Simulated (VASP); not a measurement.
Level of theory: LDA (Ceperley-Alder, Perdew-Zunger), VASP's LDA PAW potentials (set 64) (plane waves; VASP).

The input files of a VASP run:

**KPOINTS**
```
Regular mesh
0
G
 5 5 8
```

INCAR:
```
ALGO = Normal
EDIFF = 1E-6
EDIFFG = -0.02
ENCUT = 620
IBRION = 2
ISIF = 3
ISMEAR = 0
LASPH = T
LCHARG = F
LMAXMIX = 4
LREAL = F
LWAVE = F
NELM = 100
NSW = 40
PREC = Accurate
PSTRESS = 50
SIGMA = 0.05
SYSTEM = TiO2
```

**POSCAR**
```
TiO2
1
    4.5173331936    -0.0000000000     0.0000000000
    0.0000000000     4.5173331936     0.0000000000
    0.0000000000     0.0000000000     2.9092577827
Ti O
2 4
Direct
  1.0000000000   0.0000000000   1.0000000000
  0.5000000000   0.5000000000   0.5000000000
  0.3032331215   0.3032331215   0.0000000000
  0.8032331215   0.1967668785   0.5000000000
  0.1967668785   0.8032331215   0.5000000000
  0.6967668785   0.6967668785   1.0000000000
```

POTCAR, in this order: Ti_sv O (LDA.64 set). Program: vasp_std.

### Question
Predict the energy per atom (σ→0) and band gap (on the k-mesh).

### Answer

* **energy per atom (σ→0)**: -9.795 eV/atom
* **band gap (on the k-mesh)**: 1.83 eV

File OSZICAR:
```
...
DAV:   8    -0.589521688765E+02   -0.24378E-01   -0.38902E+00  2128   0.187E+01    0.411E+00
DAV:   9    -0.587679181486E+02    0.18425E+00   -0.18361E+00  2120   0.125E+01    0.125E+00
DAV:  10    -0.587694887937E+02   -0.15706E-02   -0.11331E-01  2068   0.271E+00    0.221E-01
DAV:  11    -0.587693444163E+02    0.14438E-03   -0.82762E-03  2104   0.659E-01    0.729E-02
DAV:  12    -0.587693521916E+02   -0.77754E-05   -0.63075E-04  2272   0.197E-01    0.590E-02
DAV:  13    -0.587693353487E+02    0.16843E-04   -0.12453E-04  2336   0.895E-02    0.120E-02
DAV:  14    -0.587693346937E+02    0.65502E-06   -0.77729E-06  2040   0.267E-02
   1 F= -.56916631E+02 E0= -.56916631E+02  d E =-.569166E+02
```

The compound is TiO2 in the rutile structure. It was relaxed first under an external pressure of 5 GPa. With PSTRESS set, F and E0 in the last line of OSZICAR are enthalpies, which include the PV term; the energy per atom leaves it out.
